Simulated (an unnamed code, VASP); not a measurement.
# Cross-check of GeF2 between VASP and the unnamed code, part 2 of 3

Wanted: the spread between two codes on one cell, functional and k mesh. The cell is taken from a series of runs on this material, whose earlier steps may have relaxed, scaled, displaced or heated it; both programs get it as it stands.

VASP 6.6.1 and the unnamed code.

So far: Set-up; VASP: zone-centre phonons, PBE, pair 1.

### 3. The unnamed code: zone-centre phonons, PBE, pair 1

Level of this step: the unnamed code beside VASP: Kohn-Sham DFT, plane waves, PBE (unnamed code).

The unnamed code runs on its PAW soft_1 files.

The same cell, functional and mesh now go to the unnamed code, which takes its cutoff from its data sets.

File input.yaml:

```yaml
crystal:
  lattice:
    - [3.5931813012, 0.0, 0.0]
    - [-1.7965906506, 3.0806684244, 0.0]
    - [0.0, 0.0, 27.6]
  atoms:
    - { symbol: Ge, position: [0.0, 0.0, 0.3623188406] }
    - { symbol: F, position: [0.3336725825, 0.6673451651, 0.3981538] }
    - { symbol: F, position: [0.6663274175, 0.3326548349, 0.3264838812] }
  periodic: [true, true, false]
kpoints:
  mp_grid: { grid: [9, 9, 1] }
hamiltonian:
  xc: pbe
  pseudopotentials: { kind: paw, paw: { folder: soft_1 } }
scf:
  occupations: { method: fixed }
output:
  eigenvalues: true
phonons:
  method: dfpt
```

On the command line:

```bash
> dft run input.yaml --threads 4 --pin off --max-ram 16384MiB --backend cpu --events-out ev --progress --plain --runs-dir out
```

Numbers of over 12 decimals in the logs are rounded to 6 here.

Output:

```text
Warning: crystal.symmetry: narrowed to the stabiliser of the run's FFT grids — unitary ops 4 → 2. A phonons.method: dfpt run fills in the rows of the dynamical matrix that it does not solve by its symmetry operations, which is exact only for operations that map its FFT grids onto themselves: filled in by any other, the frequencies could depend on the order in which like atoms are typed, or, by more than the grids' own error, on where the crystal sits among the grids' points. Excluded: 2 operations. The run can therefore solve more perturbations, solve them on more k-points, or both, and cost more. [rest of the remark cut]
Engine: dft, aarch64-unknown-linux-gnu
Pseudopotentials: kind: paw
Pseudopotential: Ge, paw, valence charge 14, recommended cutoff 420 eV (normal), soft_1/Ge.paw
Pseudopotential: F, paw, valence charge 7, recommended cutoff 420 eV (normal), soft_1/F.paw
Functional definition: PBE
  parameter kappa = 0.804
  parameter beta = 0.066725
  exchange = pbe_x(kappa = kappa, mu = beta*pi^2/3)
  correlation = pbe_c(beta = beta)
Crystal: 3 atoms, lattice volume = 305.515 Å³
Basis set: ecut = 420 eV, 5893 PW (Γ), exchange–correlation on 60×60×384 points (8 copies of the dense FFT grid, shifted against one another)
Bands: 18, of which v1, the nominal top of the filled ones, is band 14 counted from 1 (13 counted from 0)
Symmetry: 4 space group operations
k-points: 25 of 81 (irreducible under 2 space group operations, time reversal used)
Non-local potential: Ge, projectors of the file, l = 0: 2, l = 1: 2, l = 2: 3, l = 3: 1
Non-local potential: F, projectors of the file, l = 0: 2, l = 1: 2, l = 2: 1
PAW form: soft (Blöchl's): semilocal exchange-correlation on the pseudo side does not see the compensation charge
PAW one-centre angular grid: Ge, 590 points (default); XC on 64 Gauss nodes
PAW one-centre angular grid: F, 110 points (default); XC on 64 Gauss nodes
Initial density: superposition of atomic densities (neutral atoms: chi_scale 0, normalization atom)
Initial wavefunctions: pseudopotential atomic-orbital guess
Functional: x = pbe(κ = 0.804, μ = 0.219515), c = pbe(β = 0.066725)
SCF iter   1: F=—  HF=-5913.464727 eV  |F-HF|=—  |Δ(HF+E_count)|=         —  Δρ=4.40e-2  dr2=5.93e0  ethr=3.10e-3  ⟨swp⟩=4.8  Hψ=1919  notcnv=0  defer=47
preconditioner: auto → none  [insulator: Δε(μ)=3.794 eV  Ē_g=20.170 eV  n_scr=16 (ndim 8)  ℏωp=11.2 eV  f_vac=0.817  ε∞_Penn≈1.3]
SCF iter   2: F=—  HF=-5912.326400 eV  |F-HF|=—  |Δ(HF+E_count)|=    1.14e0  Δρ=3.83e-2  dr2=2.34e0  ethr=3.10e-3  ⟨swp⟩=4.0  Hψ=1198  notcnv=0  defer=48
SCF iter   3: F=—  HF=-5911.742412 eV  |F-HF|=—  |Δ(HF+E_count)|=   5.84e-1  Δρ=5.74e-3  dr2=9.56e-2  ethr=3.10e-3  ⟨swp⟩=2.8  Hψ=1009  notcnv=0  defer=45
SCF iter   4: F=—  HF=-5911.730959 eV  |F-HF|=—  |Δ(HF+E_count)|=   1.15e-2  Δρ=3.21e-3  dr2=2.65e-2  ethr=3.41e-4  ⟨swp⟩=4.2  Hψ=1110  notcnv=0  defer=49
SCF iter   5: F=—  HF=-5911.724226 eV  |F-HF|=—  |Δ(HF+E_count)|=   6.73e-3  Δρ=8.84e-4  dr2=1.87e-3  ethr=9.46e-5  ⟨swp⟩=2.4  Hψ=661  notcnv=0  defer=49
SCF iter   6: F=—  HF=-5911.723888 eV  |F-HF|=—  |Δ(HF+E_count)|=   3.38e-4  Δρ=3.01e-4  dr2=2.39e-4  ethr=6.67e-6  ⟨swp⟩=3.0  Hψ=836  notcnv=0  defer=50
SCF iter   7: F=—  HF=-5911.723833 eV  |F-HF|=—  |Δ(HF+E_count)|=   5.52e-5  Δρ=8.19e-5  dr2=1.84e-5  ethr=8.52e-7  ⟨swp⟩=2.4  Hψ=641  notcnv=0  defer=48
SCF iter   8: F=—  HF=-5911.723829 eV  |F-HF|=—  |Δ(HF+E_count)|=   3.34e-6  Δρ=6.69e-6  dr2=1.49e-7  ethr=6.59e-8  ⟨swp⟩=2.3  Hψ=700  notcnv=0  defer=48
SCF iter   9: F=—  HF=-5911.723883 eV  |F-HF|=—  |Δ(HF+E_count)|=   5.38e-5  Δρ=1.35e-6  dr2=4.26e-9  ethr=5.33e-10  ⟨swp⟩=3.3  Hψ=928  notcnv=0  defer=44
SCF iter  10: F=-5911.723883 eV  HF=-5911.723883 eV  |F-HF|=9.09e-12  |Δ(HF+E_count)|=   2.56e-9  Δρ=2.32e-7  dr2=5.76e-11  ethr=1.00e-12  ⟨swp⟩=15.7  Hψ=4693  notcnv=0
SCF 1 converged in 10 iterations: F = -5911.723883 eV  dr2 = 5.76e-11
  greatest PAW one-centre occupation: 0.999 electrons in one spin orbital (limit 2), on the Ge atom at site 0 (counted from 0), in its partial waves of l = 2
DFPT response loops at Γ: preconditioner auto → none (the input reference at scf.mixing.eps_inf says where Resta's filter doesn't serve); β = 0.50; Broyden in place of MSR1
SCF converged after 10 iterations
Free energy (F): -5911.723883 eV
Harris-Foulkes:  -5911.723883 eV  (|F-HF|=9.09e-12)
Internal energy: -5911.723883 eV  (E = F + TS)
E sigma→0 (E₀):  -5911.723883 eV
Fermi energy:    -6.880577 eV
--- Per-component energies (eV) ---
  E_band       = -568.701526
  E_kinetic    = 482.855475
  E_local      = -41457.151729  (includes V_loc(G=0)·N_el)
  E_nonlocal   = 382.796571
  E_hartree    = 20350.249682
  E_xc         = -225.759720
  E_vxc        = -261.926759  (∫ρ·V_xc dr)
  E_paw        = -2411.009049  (= ΣΔE_a)
  E_vpaw       = -415.776360  (= ΣTr[D̂ρ^β])
  E_aug_tail   = 0.001423  (compensation charges beyond the density's cutoff)
  E_ewald      = 16966.293463
  E_smearing   = -0.000000  (= −TS)
  E_closure    = -0.000000  (closes the sum)
  Σ components = -5911.723883   (vs F -5911.723883, Δ=0.00e0)
--- Band table (eV; the first three rows and the last of 25) ---
  k-point 0: bands = [... 10 lower, -10.2541, -10.2418, -9.6327, -8.8221, -4.1974, -0.4838, -0.4124, -0.3906]
  k-point 1: bands = [... 10 lower, -10.1935, -10.1064, -9.5743, -8.5351, -3.9677, -0.9293 (-0.9293°), -0.3929, -0.0691]
  k-point 2: bands = [... 10 lower, -10.1854, -10.0041, -9.5364, -7.9737, -3.4406, -1.5256, -0.1750, 0.4722]
  k-point 24: bands = [... 10 lower, -10.3858, -9.8426, -9.5434, -7.2220, -2.3953, -1.8672, -0.2217, 1.7901]
  ° read free of the cell's end (the report's vacuum.weakly_bound_levels)
--- Phonons (Γ-DFPT): 9 representative perturbations + reference, on 25 of 81 k-points (Σ response iterations 38) ---
  ASR residual: 2.343e-4 → 0.000e0 eV/Å²; symmetrization residual: 2.882e-6 eV/Å²
  The last average, over the group as it would stand without the narrowing to the FFT grids, took up to 4.672e-6 eV/Å² of the zone centre's force constants
  ASR residual per site (eV/Å²): 1.17e-4 2.33e-4 2.34e-4
  Γ frequencies (cm⁻¹): -162.85 -160.69 0.00 0.00 0.00 210.69 214.44 258.65 288.87
  non-analytic LO–TO correction: not included (Born effective charges unavailable; polar crystals: no LO–TO splitting at Γ)
```

Run time: 37 s. Hardware: 4 threads of Arm Neoverse V1, shared host; peak memory 1 GiB.

The column dr2 measures how far the density is from self-consistency, as an energy; F and HF (Harris–Foulkes) agree once it is small.

### 4. Differences

Known differences besides the potentials themselves: fixed occupations in the unnamed code, narrow Gaussian smearing in VASP; the unnamed code cuts the interaction across the vacuum, VASP repeats the sheet without a dipole correction; the cutoff is 420 eV in the unnamed code and 600 eV in VASP. Total energies have different zeros and are not compared.

The two programs side by side:

| quantity | unnamed code | VASP | difference |
| --- | --- | --- | --- |
| optical mode 1 (imaginary, printed as negative) (cm⁻¹) | -162.8 | -156.6 | -6.3 |
| optical mode 2 (imaginary, printed as negative) (cm⁻¹) | -160.7 | -154.2 | -6.5 |
| optical mode 3 (cm⁻¹) | 210.7 | 210.4 | +0.11 % |
| optical mode 4 (cm⁻¹) | 214.4 | 216.3 | -0.84 % |
| optical mode 5 (cm⁻¹) | 258.6 | 259.5 | -0.33 % |
| optical mode 6 (cm⁻¹) | 288.9 | 284.9 | +1.41 % |

Modes are paired by rising frequency, not by their patterns, so a pair may set unlike modes beside each other; they are those without the splitting of longitudinal modes. Where the cell holds vacuum, a pressure given here is an average over it and none of the material.

### 5. VASP: zone-centre phonons, PBE, pair 2

Second derivatives magnify differences that forces hide, and they need a tight electronic threshold.

File INCAR:

```
SYSTEM = GeF2
PREC = Accurate
ENCUT = 600
EDIFF = 1E-08
NELM = 120
ISMEAR = 0
SIGMA = 0.01
LREAL = .FALSE.
ALGO = Normal
GGA = PE
NBANDS = 20
LORBIT = 11
LWAVE = .FALSE.
LCHARG = .FALSE.
ISIF = 2
IBRION = 8
LASPH = .TRUE.
GGA_COMPAT = .FALSE.
EFERMI = MIDGAP
NELMDL = -8
KPAR = 2
```

File POSCAR:

```
GeF2
1.0
    3.6291131142      0.0000000000      0.0000000000
   -1.8145565571      3.1117862873      0.0000000000
    0.0000000000      0.0000000000     27.6000000000
Ge F
1 2
Direct
    0.0000000000      0.0000000000      0.3623188406
    0.3335572977      0.6671145954      0.3972363634
    0.6664427023      0.3328854046      0.3274013178
```

File KPOINTS:

```
Automatic mesh
0
Gamma
9 9 1
0 0 0
```

Potentials, in the order of the species: Ge_d and F (PBE family, release 64).

On the command line:

```bash
> mpirun -np 2 vasp_std
```

Output:

```text
[... set-up lines as in an earlier step ...]
 entering main loop
       N       E                     dE             d eps       ncg     rms          rms(c)
DAV:   1     0.287252389993E+03    0.28725E+03   -0.12916E+04  1048   0.143E+03
DAV:   2     0.345729310925E+02   -0.25268E+03   -0.24288E+03  1408   0.315E+02
DAV:   3    -0.141558680095E+02   -0.48729E+02   -0.48115E+02  1352   0.158E+02
DAV:   4    -0.155086743186E+02   -0.13528E+01   -0.13487E+01  1356   0.347E+01
[...]
DAV:  25    -0.137273631630E+02   -0.76233E-07   -0.27002E-10  1028   0.178E-04    0.841E-06
DAV:  26    -0.137273632034E+02   -0.40372E-07   -0.20088E-10   980   0.993E-05    0.533E-06
DAV:  27    -0.137273632118E+02   -0.83855E-08    0.15940E-10   868   0.440E-05
   1 F= -.13727363E+02 E0= -.13727363E+02  d E =0.000000E+00
 Linear response reoptimize wavefunctions to high precision
DAV:   1    -0.137273632142E+02   -0.23870E-08    0.16673E-10   820   0.280E-05
DAV:   2    -0.137273632142E+02   -0.25466E-10    0.15889E-10   676   0.149E-05
 Linear response DOF=           6
 Linear response progress:
[...]
RMM:  10    -0.532563616922E+00    0.64803E-06   -0.34066E-09  2005   0.403E-04    0.155E-05
RMM:  11    -0.532563700544E+00   -0.83622E-07   -0.14954E-09  2013   0.199E-04    0.815E-06
RMM:  12    -0.532563695228E+00    0.53161E-08   -0.71661E-10  1990   0.114E-04    0.378E-06
 first order change of Fermi-energy  -0.33778E-01
 force on displaced ion       2 direction 2 :   0.000  -1.010  -0.059
 Linear response progress:
  Degree of freedom:   6/  6
       N       E                     dE             d eps       ncg     rms          rms(c)
RMM:   1    -0.566297677408E+00   -0.56630E+00    0.58743E-01  2090   0.430E+00
RMM:   2    -0.560453809411E+00    0.58439E-02   -0.10716E-02  1878   0.723E-01    0.806E-02
RMM:   3    -0.561423587937E+00   -0.96978E-03   -0.51571E-04  1818   0.144E-01    0.494E-02
RMM:   4    -0.562103346386E+00   -0.67976E-03   -0.17622E-04  1936   0.849E-02    0.196E-02
[...]
RMM:  16    -0.562334261310E+00   -0.49480E-07    0.30822E-08  1978   0.884E-05    0.948E-06
RMM:  17    -0.562334236195E+00    0.25114E-07    0.17551E-08  2094   0.993E-05    0.340E-06
RMM:  18    -0.562334229383E+00    0.68125E-08   -0.19763E-08  1986   0.569E-05    0.304E-06
 first order change of Fermi-energy  -0.20267E+01
 force on displaced ion       2 direction 3 :   0.000  -0.051  -3.957
 Linear response finished
```

Parts of OUTCAR (step 5):

```text
  Total       -0.2971382     -0.1434297     -0.0897031      0.0000000      0.0010348      0.0000000
  in kB       -1.5273894     -0.7372763     -0.4611036      0.0000000      0.0053194      0.0000000
  external PRESSURE =      -0.9085898 kB  Pullay stress =       0.0000000 kB

 POSITION                                       TOTAL-FORCE (eV/Angst)
 -----------------------------------------------------------------------------------
      0.00000      0.00000     10.00000         0.000000     -0.000000     -0.000000
     -0.00000      2.07592     10.96372         0.000000      0.000691      0.007415
      1.81456      1.03587      9.03628         0.000000     -0.000691     -0.007415
 -----------------------------------------------------------------------------------
    total drift:                                0.000000      0.000006      0.000294

[... 1 part as in an earlier step ...]

[... 1 further part left out ...]
```

### 6. The unnamed code: zone-centre phonons, PBE, pair 2

The same cell, functional and mesh now go to the unnamed code, which takes its cutoff from its data sets.

The cell is taken from a series of runs on this material, whose earlier steps may have relaxed, scaled, displaced or heated it; both programs get it as it stands.

input.yaml, the sections that differ from step 3:

```yaml
crystal:
  lattice:
    - [3.6291131142, 0.0, 0.0]
    - [-1.8145565571, 3.1117862873, 0.0]
    - [0.0, 0.0, 27.6]
  atoms:
    - { symbol: Ge, position: [0.0, 0.0, 0.3623188406] }
    - { symbol: F, position: [0.3335572977, 0.6671145954, 0.3972363634] }
    - { symbol: F, position: [0.6664427023, 0.3328854046, 0.3274013178] }
  periodic: [true, true, false]
# kpoints, hamiltonian, scf, output, phonons: as in step 3
```

On the command line:

```bash
> dft run input.yaml --threads 4 --pin off --max-ram 16384MiB --backend cpu --events-out ev --progress --plain --runs-dir out
```

Output:

```text
[...]
Crystal: 3 atoms, lattice volume = 311.687 Å³
Basis set: ecut = 420 eV, 5997 PW (Γ), exchange–correlation on 50×50×384 points (8 copies of the dense FFT grid, shifted against one another)
Bands: 18, of which v1, the nominal top of the filled ones, is band 14 counted from 1 (13 counted from 0)
Symmetry: 4 space group operations
[...]
k-point 24: bands = [... 10 lower, -10.2549, -9.7095, -9.4240, -7.2158, -2.4716, -1.8071, -0.1822, 1.7564]
  ° read free of the cell's end (the report's vacuum.weakly_bound_levels)
[...]
ASR residual: 4.534e-5 → 0.000e0 eV/Å²; symmetrization residual: 2.528e-6 eV/Å²
[...]
ASR residual per site (eV/Å²): 4.53e-5 3.65e-5 3.95e-5
  Γ frequencies (cm⁻¹): -169.79 -168.28 0.00 0.00 0.00 211.27 215.18 252.96 279.14
[...]
[key lines of the parts left out:]
SCF converged after 11 iterations
Free energy (F): -5911.723891 eV
Fermi energy:    -6.871664 eV
```

Elapsed: 39 s, on 4 threads of Arm Neoverse V1, shared host; peak memory 0.95 GiB.

### 7. Comparison

Both answers:

| quantity | unnamed code | VASP | difference |
| --- | --- | --- | --- |
| optical mode 1 (imaginary, printed as negative) (cm⁻¹) | -169.8 | -165.5 | -4.3 |
| optical mode 2 (imaginary, printed as negative) (cm⁻¹) | -168.3 | -162.5 | -5.8 |
| optical mode 3 (cm⁻¹) | 211.3 | 210.5 | +0.35 % |
| optical mode 4 (cm⁻¹) | 215.2 | 215.5 | -0.15 % |
| optical mode 5 (cm⁻¹) | 253.0 | 252.5 | +0.19 % |
| optical mode 6 (cm⁻¹) | 279.1 | 274.8 | +1.59 % |

Modes are paired by rising frequency, not by their patterns, so a pair may set unlike modes beside each other; they are those without the splitting of longitudinal modes. Where the cell holds vacuum, a pressure given here is an average over it and none of the material.

(Continued in part 3 of 3.)

[Lines on the potential files, build, host, timing and source positions are cut from VASP's logs without a mark.]

[Logs are printed without paths, hosts, clocks, repeated set-up lines and the standing remarks that a program may print on its own settings, such as how far it seeks lower states.]

[Hosts, paths, dates, database ids (printed as entryN), source tags and the programs' standing remarks are cut or masked in the printed files.]

[VASP runs that did not converge can be left out without a line of their own.]
